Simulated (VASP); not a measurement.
# Ta3W (Pm-3m) in VASP: a series of runs

The runs below take Ta3W through relaxation of cell and atoms, single point, with r2SCAN.

Everything below comes from runs of VASP 6.6.1. Logs are shortened: lines on timing, memory, paths and dates and some standing lists are left out, and cuts for length are marked.

### Step 1. The cell of the first run

It takes space group Pm-3m (No. 221, cubic). Conventional cell: a = 4.102 Å, b = 4.102 Å, c = 4.102 Å, α = 90.00°, β = 90.00°, γ = 90.00°. Within 3.8 Å of Ta (site symmetry 4/mmm) lie 8 Ta at 2.90 Å and 4 W at 2.90 Å. Within 3.8 Å of W (site symmetry m-3m) lie 12 Ta at 2.90 Å.

### Step 2. Relaxation of cell and atoms, r2SCAN

Input file POSCAR:

```
Ta3W
1.0
    4.1020708328      0.0000000000      0.0000000000
    0.0000000000      4.1020708328      0.0000000000
    0.0000000000      0.0000000000      4.1020708328
Ta W
3 1
Direct
    0.0000000000      0.5000000000      0.5000000000
    0.5000000000      0.0000000000      0.5000000000
    0.5000000000      0.5000000000      0.0000000000
    0.0000000000      0.0000000000      0.0000000000
```

Input file INCAR.step1:

```
ALGO = Normal
EDIFF = 1E-4
ENCUT = 600
GGA = PE
ISMEAR = 0
LASPH = T
LCHARG = F
LREAL = F
LWAVE = T
NELM = 60
PREC = Accurate
SIGMA = 0.1
```

Input file INCAR.step2:

```
ALGO = Normal
EDIFF = 1E-7
EDIFFG = -0.04
ENCUT = 600
IBRION = 2
ISIF = 3
ISMEAR = 0
ISTART = 1
LASPH = T
LCHARG = F
LMIXTAU = T
LREAL = F
LWAVE = F
METAGGA = R2SCAN
NELM = 60
NSW = 90
PREC = Accurate
SIGMA = 0.1
```

Input file KPOINTS:

```
k-points
0
Gamma
  4 4 4
```

Potentials or basis: VASP PAW PBE potentials, release 64 (Ta_pv, W_sv).

Command:

```console
cat potpaw_PBE.64/Ta_pv/POTCAR potpaw_PBE.64/W_sv/POTCAR > POTCAR
cp INCAR.step1 INCAR
mpirun -np 1 vasp_std > vasp.out
cp INCAR.step2 INCAR
mpirun -np 1 vasp_std > vasp.out
```

OUTCAR:

```text
EDIFF = 1E-7
   EDIFFG = -0.04
   ENCUT = 600
   IBRION = 2
   ISIF = 3
   ISMEAR = 0
   ISTART = 1
   LASPH = T
   LREAL = F
   METAGGA = R2SCAN
   NELM = 60
   NSW = 90
   PREC = Accurate

 ion  position               nearest neighbor table
   1  0.000  0.500  0.500-   2 2.90   3 2.90   4 2.90   3 2.90   4 2.90   2 2.90   4 2.90   4 2.90
                             2 2.90   3 2.90   3 2.90   2 2.90
   2  0.500  0.000  0.500-   1 2.90   3 2.90   4 2.90   3 2.90   4 2.90   1 2.90   3 2.90   3 2.90
                             1 2.90   4 2.90   4 2.90   1 2.90
   3  0.500  0.500  0.000-   1 2.90   2 2.90   4 2.90   1 2.90   2 2.90   2 2.90   4 2.90   2 2.90
                             1 2.90   4 2.90   1 2.90   4 2.90
   4  0.000  0.000  0.000-   1 2.90   2 2.90   3 2.90   1 2.90   2 2.90   1 2.90   3 2.90   1 2.90
                             2 2.90   3 2.90   2 2.90   3 2.90

  LATTYP: Found a simple cubic cell.
 ALAT       =     4.1020708328

  Lattice vectors:

 A1 = (   4.1020708328,   0.0000000000,   0.0000000000)
 A2 = (   0.0000000000,   4.1020708328,   0.0000000000)
 A3 = (   0.0000000000,   0.0000000000,   4.1020708328)

Analysis of symmetry for initial positions (statically):
=====================================================================
 Subroutine PRICEL returns:
 Original cell was already a primitive cell.

 Routine SETGRP: Setting up the symmetry group for a
 simple cubic supercell.

 Subroutine GETGRP returns: Found 48 space group operations
 (whereof 48 operations were pure point group operations)
 out of a pool of 48 trial point group operations.

The static configuration has the point symmetry O_h .

Analysis of symmetry for dynamics (positions and initial velocities):
=====================================================================
 Subroutine PRICEL returns:
 Original cell was already a primitive cell.

 Routine SETGRP: Setting up the symmetry group for a
 simple cubic supercell.

 Subroutine GETGRP returns: Found 48 space group operations
 (whereof 48 operations were pure point group operations)
 out of a pool of 48 trial point group operations.

The dynamic configuration has the point symmetry O_h .

 Subroutine INISYM returns: Found 48 space group operations
 (whereof 48 operations are pure point group operations),
 and found     1 'primitive' translations

----------------------------------------------------------------------------------------

                                     Primitive cell

  volume of cell :      69.0255

  direct lattice vectors                    reciprocal lattice vectors
     4.102070833  0.000000000  0.000000000     0.243779311  0.000000000  0.000000000
     0.000000000  4.102070833  0.000000000     0.000000000  0.243779311  0.000000000
     0.000000000  0.000000000  4.102070833     0.000000000  0.000000000  0.243779311
[... 70 lines left out ...]
   LASPH  =      T    aspherical Exc in radial PAW
   ENCUT  =  600.0 eV  44.10 Ry    6.64 a.u.   8.19  8.19  8.19*2*pi/ulx,y,z
   NELM   =     60;   NELMIN=  2; NELMDL=  0     # of ELM steps
   EDIFF  = 0.1E-06   stopping-criterion for ELM
   LREAL  =      F    real-space projection
   EDIFFG = -.4E-01   stopping-criterion for IOM
   NSW    =     90    number of steps for IOM
   IBRION =      2    ionic relax: 0-MD 1-quasi-New 2-CG
   NFREE  =      1    steps in history (QN), initial steepest desc. (CG)
   ISIF   =      3    stress and relaxation
   ISYM   =      2    0-nonsym 1-usesym 2-fastsym
   POTIM  = 0.5000    time-step for ionic-motion
   TEBEG  =    0.0;   TEEND  =   0.0 temperature during run
   PSTRESS=    0.0 pullay stress
   NELECT =      47.0000    total number of electrons
   NUPDOWN=      -1.0000    fix difference up-down
   EMIN   =  10.00;   EMAX   =-10.00  energy-range for DOS
   EFERMI =   0.00;   METHOD = LEGACY
   ISMEAR =     0;   SIGMA  =   0.10  broadening in eV -4-tet -1-fermi 0-gaus
   EFERMI_NEDOS =   21; number of points for ismear=-14 and -15
   IALGO  =     38    algorithm
   IMIX   =      4    mixing-type and parameters
     AMIX     =   0.40;   BMIX     =  1.00
     AMIX_MAG =   1.60;   BMIX_MAG =  1.00
  volume/ion in A,a.u.               =      17.26       116.45
  Fermi-wavevector in a.u.,A,eV,Ry     =   1.440249  2.721676 28.222805  2.074318
  Thomas-Fermi vector in A             =   2.559014
   LORBIT       =      0    0 simple, 1 ext, 2 COOP (PROOUT), +10 PAW based schemes
   METAGGA = R2SCAN    functional components
   LHFCALC =     F    Hartree Fock is set to
   AEXX    =    0.0000 exact exchange contribution
   IVDW    =     0    specifies the selected vdW correction
   LEPSILON=     F    determine dielectric tensor
   LRPA    =     F    only Hartree local field effects (RPA)
 conjugate gradient relaxation of ions
 non-spin polarized calculation
 Gauss-broadening in eV      SIGMA  =   0.10
  energy-cutoff  :      600.00
  volume of cell :       69.03
 maximum number of plane-waves:      2325
 NGX is ok and might be reduce to    36
   NGX = 17   NGY = 17   NGZ = 17

--------------------------------------- Ionic step        1  -------------------------------------------

 number of electron      46.9999997 magnetization

 Free energy of the ion-electron system (eV)
  ---------------------------------------------------
  ext. energy  EPLUGINS =         0.00000000
  ---------------------------------------------------
  free energy    TOTEN  =      -195.57233714 eV

  energy without entropy =     -195.53941892  energy(sigma->0) =     -195.55587803

------------------------ aborting loop because EDIFF is reached ----------------------------------------

  FORCE on cell =-STRESS in cart. coord.  units (eV):
  Direction    XX          YY          ZZ          XY          YZ          ZX
  --------------------------------------------------------------------------------------
  -------------------------------------------------------------------------------------
  Total        4.8562306      4.8562306      4.8562306     -0.0000000     -0.0000000      0.0000000
  in kB      112.7198544    112.7198544    112.7198544     -0.0000000     -0.0000000      0.0000000
  external PRESSURE =     112.7198544 kB  Pullay stress =       0.0000000 kB
[... 101 lines left out ...]
--------------------------------------- Ionic step        4  -------------------------------------------

 number of electron      47.0000005 magnetization

 Free energy of the ion-electron system (eV)
  ---------------------------------------------------
  ext. energy  EPLUGINS =         0.00000000
  ---------------------------------------------------
  free energy    TOTEN  =      -195.68555536 eV

  energy without entropy =     -195.65931164  energy(sigma->0) =     -195.67243350

 E-fermi :   6.4461     XC(G=0): -13.8363

 val. band max:        6.4091892577   @ k =   0.5000   0.5000   0.2500
 cond. band min:       6.4601350869   @ k =   0.5000   0.2500   0.0000
 fundamental gap:      0.0509458292
 Fermi energy:         6.4461269367

 k-point     1 :       0.0000    0.0000    0.0000
  band No.  band energies     occupation
      1     -68.9303      2.00000
      2     -32.5042      2.00000
      3     -32.5042      2.00000
      4     -32.5042      2.00000
      5     -29.1222      2.00000
      6     -29.1222      2.00000
[... 330 lines left out ...]
  FREE ENERGIE OF THE ION-ELECTRON SYSTEM (eV)
  ---------------------------------------------------
  free  energy   TOTEN  =      -195.6855553595 eV

  energy  without entropy=     -195.6593116359  energy(sigma->0) =     -195.67243350

 reached required accuracy - stopping structural energy minimisation
```

OUTCAR.step1:

```text
EDIFF = 1E-4
   ENCUT = 600
   GGA = PE
   ISMEAR = 0
[... 526 lines left out ...]
      0.00000      2.05104      2.05104         0.000000      0.000000      0.000000
      2.05104      0.00000      2.05104         0.000000      0.000000      0.000000
      2.05104      2.05104      0.00000         0.000000      0.000000      0.000000
      0.00000      0.00000      0.00000         0.000000      0.000000      0.000000
 -----------------------------------------------------------------------------------
    total drift:                                0.000000      0.000000      0.000000

  FREE ENERGIE OF THE ION-ELECTRON SYSTEM (eV)
  ---------------------------------------------------
  free  energy   TOTEN  =       -46.9041206477 eV

  energy  without entropy=      -46.8667319370  energy(sigma->0) =      -46.88542629
```

OSZICAR.step1:

```text
N       E                     dE             d eps       ncg     rms          rms(c)
DAV:   1     0.504670965649E+03    0.50467E+03   -0.27558E+04   560   0.199E+03
DAV:   2    -0.259761682371E+02   -0.53065E+03   -0.51954E+03   600   0.566E+02
DAV:   3    -0.482210992118E+02   -0.22245E+02   -0.20869E+02   696   0.992E+01
DAV:   4    -0.488992031169E+02   -0.67810E+00   -0.66048E+00   700   0.142E+01
DAV:   5    -0.489165557917E+02   -0.17353E-01   -0.17112E-01   704   0.194E+00    0.302E+01
DAV:   6    -0.474024556954E+02    0.15141E+01   -0.21163E+00   628   0.118E+01    0.138E+01
DAV:   7    -0.470135670920E+02    0.38889E+00   -0.19259E+00   716   0.919E+00    0.239E+00
DAV:   8    -0.469099700161E+02    0.10360E+00   -0.55145E-01   700   0.365E+00    0.108E+00
DAV:   9    -0.469043819282E+02    0.55881E-02   -0.34307E-02   680   0.116E+00    0.247E-01
DAV:  10    -0.469041079108E+02    0.27402E-03   -0.17200E-03   716   0.249E-01    0.886E-02
DAV:  11    -0.469041206477E+02   -0.12737E-04   -0.37665E-04   580   0.106E-01
   1 F= -.46904121E+02 E0= -.46885426E+02  d E =-.373887E-01
```

It took 6.7 min on 1 thread of Intel Xeon 6975P-C, shared host; peak memory 0.25 GiB.

Results:

```
Free energy                            : -195.6856 eV
Relaxed volume                         : 18.09 Å³/atom
Relaxed cell                           : a = 4.167 Å, b = 4.167 Å, c = 4.167 Å, α = 90.00°, β = 90.00°, γ = 90.00°
Space group after relaxing (to 0.05 Å) : Pm-3m (No. 221)
Energy gained by relaxing              : 28.3 meV/atom
Ionic steps                            : 4
Pressure after relaxing                : 0.0 GPa
```

The path:
| step | energy change (eV) | largest force (eV/Å) | pressure (GPa) | volume (Å³) |
| --- | --- | --- | --- | --- |
| 1 | 0.0000 | 0.0000 | 11.27 | 69.03 |
| 2 | 0.6220 | 0.0000 | -22.33 | 81.88 |
| 3 | -0.1131 | 0.0000 | -0.37 | 72.47 |
| 4 | -0.1132 | 0.0000 | -0.01 | 72.35 |

Final structure:
```yaml
crystal:
  lattice:
    - [4.16687, 0.00000, 0.00000]
    - [0.00000, 4.16687, 0.00000]
    - [0.00000, 0.00000, 4.16687]
  atoms:
    - { symbol: Ta, position: [0.00000, 0.50000, 0.50000] }
    - { symbol: Ta, position: [0.50000, 0.00000, 0.50000] }
    - { symbol: Ta, position: [0.50000, 0.50000, 0.00000] }
    - { symbol: W, position: [0.00000, 0.00000, 0.00000] }
```

Caveat: the k points lie up to 0.38 Å⁻¹ apart in the final cell; the PAW data sets were made with another functional, which shifts forces and pressure a little; spin-orbit coupling is left out, which moves the levels of the heavy elements.

### Step 3. Single point, r2SCAN

This run uses another cell than the first one, of 17.99 Å³/atom, 1.042 times its volume.

Input file POSCAR:

```
Ta3W
1.0
    4.1591520990      0.0000000000      0.0000000000
    0.0000000000      4.1591520990      0.0000000000
    0.0000000000      0.0000000000      4.1591520990
Ta W
3 1
Direct
    0.0000000000      0.5000000000      0.5000000000
    0.5000000000      0.0000000000      0.5000000000
    0.5000000000      0.5000000000      0.0000000000
    0.0000000000      0.0000000000      0.0000000000
```

Input file INCAR.step1:

```
PREC     = Accurate       # precision mode
ENCUT    = 520            # plane-wave cutoff, eV
ISMEAR   = 0              # smearing method
SIGMA    = 0.1            # smearing width, eV
LREAL    = False          # projectors in reciprocal space
LASPH    = True           # aspherical terms in the spheres
NELM     = 80             # most SCF steps
NBANDS   = 32             # bands
GGA      = PE             # functional
ALGO     = Normal         # electronic algorithm
EDIFF    = 1E-4           # SCF threshold, eV
LWAVE    = True           # write WAVECAR
LCHARG   = False          # write CHGCAR
```

Input file INCAR.step2:

```
PREC     = Accurate       # precision mode
ENCUT    = 520            # plane-wave cutoff, eV
EDIFF    = 1E-7           # SCF threshold, eV
ISMEAR   = 0              # smearing method
SIGMA    = 0.1            # smearing width, eV
LREAL    = False          # projectors in reciprocal space
LASPH    = True           # aspherical terms in the spheres
NELM     = 80             # most SCF steps
ALGO     = Normal         # electronic algorithm
ISIF     = 2              # what is computed and relaxed
LWAVE    = False          # write WAVECAR
LCHARG   = True           # write CHGCAR
METAGGA  = R2SCAN         # meta-GGA
LMIXTAU  = True         
LELF     = True           # ELF
LVHAR    = True         
NBANDS   = 32             # bands
ISTART   = 1
```

Input file KPOINTS:

```
Automatic mesh
0
Gamma
  12 12 12
```

Potentials or basis: VASP PAW PBE potentials, release 64 (Ta_pv, W_sv).

Command:

```console
cat potpaw_PBE.64/Ta_pv/POTCAR potpaw_PBE.64/W_sv/POTCAR > POTCAR
cp INCAR.step1 INCAR
mpirun -np 1 vasp_std > vasp.out
cp INCAR.step2 INCAR
mpirun -np 1 vasp_std > vasp.out
```

Wall time 6.2 min (1 thread of Intel Xeon 6975P-C, shared host); peak memory 0.3 GiB.

The run converged. Its results:

```yaml
Free_energy: -195.7952 eV
Pressure: 0.6 GPa
```

Levels at points of the mesh, in eV from the Fermi level:
```
           k point  band 21  band 22  band 23  band 24  band 25  band 26  band 27  band 28
(0.00, 0.00, 0.00)     0.19     0.19     0.19     2.93     2.93     2.93     3.44     3.44
(0.50, 0.00, 0.00)    -1.67    -1.43    -1.43     0.23     0.85     1.86     2.07     2.07
(0.50, 0.50, 0.00)    -1.52    -1.37    -1.27    -1.04    -1.04     0.92     1.98     1.98
(0.50, 0.50, 0.50)    -0.04    -0.04     0.32     0.32     0.32     0.46     0.46     0.46
```

Caveat: the PAW data sets were made with another functional, which shifts forces and pressure a little; spin-orbit coupling is left out, which moves the levels of the heavy elements.
